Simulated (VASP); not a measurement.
VASP runs on Ge (space group Fd-3m) share one base input (PBE GGA, plane waves, VASP's PBE PAW potentials (set 64)) and change the settings named in each case.

**POSCAR**
```
Ge
1.0
  0.0000000000   2.8510660000   2.8510660000
  2.8510660000   0.0000000000   2.8510660000
  2.8510660000   2.8510660000   0.0000000000
Ge
2
Direct
  0.0000000000   0.0000000000   0.0000000000
  0.2500000000   0.2500000000   0.2500000000
```

File KPOINTS:
```
Automatic
0
Gamma
 5 5 5
0 0 0
```

INCAR:
```
SYSTEM = Ge
PREC = Accurate
ENCUT = 300
EDIFF = 1E-6
NELM = 100
ALGO = Normal
LREAL = .FALSE.
LASPH = .TRUE.
ISMEAR = -1
SIGMA = 0.01
GGA = PE
LMAXMIX = 4
LWAVE = .FALSE.
LCHARG = .FALSE.
ISIF = 2
```

POTCAR, in this order: Ge_d (PBE.64 set). Program: vasp_std.

```csv
change,E(σ→0) (eV/atom),pressure (GPa),−TS (eV)
base run,-4.4622,0.88,-0.0003
GGA = PS,-4.8829,___,-0.0003
"GGA_COMPAT = .FALSE., LNONCOLLINEAR = .TRUE., LSORBIT = .TRUE., MAGMOM = 0.0 0.0 0.0 0.0 0.0 0.0, program vasp_ncl",-4.4717,___,-0.0002
KPOINTS 3×3×3 Γ-centred mesh,-4.1325,3.29,-0.0014
```

Task: What belongs in the gaps?

Result: 
- GGA_COMPAT = .FALSE., LNONCOLLINEAR = .TRUE., LSORBIT = .TRUE., MAGMOM = 0.0 0.0 0.0 0.0 0.0 0.0, program vasp_ncl, pressure (GPa): 0.89
- GGA = PS, pressure (GPa): -1.99

Energies of different potentials or functionals have different zeros.  At 300 eV the pressure can carry a Pulay error. The 5×5×5 mesh is coarse too: the pressure changes strongly from 3×3×3 to 5×5×5, so its absolute value isn't converged, and settings should be compared at the same mesh. Ge comes out without a gap here, and −TS stems from partly filled levels at Γ. It shrinks with Γ's weight in the mesh, so it is an artefact of the coarse mesh.

Left out are runs that ran out of time, are held back, or changed the cell or the kind of run, fixed moments of cells without a moment, rows past the twelfth, gaps on odd meshes, pressures of charged cells and columns that move by less than the noise.

The structure is a typed Ge crystal (Fd-3m). The cell was not relaxed at this level, its lattice was scaled by up to 2.5 %.
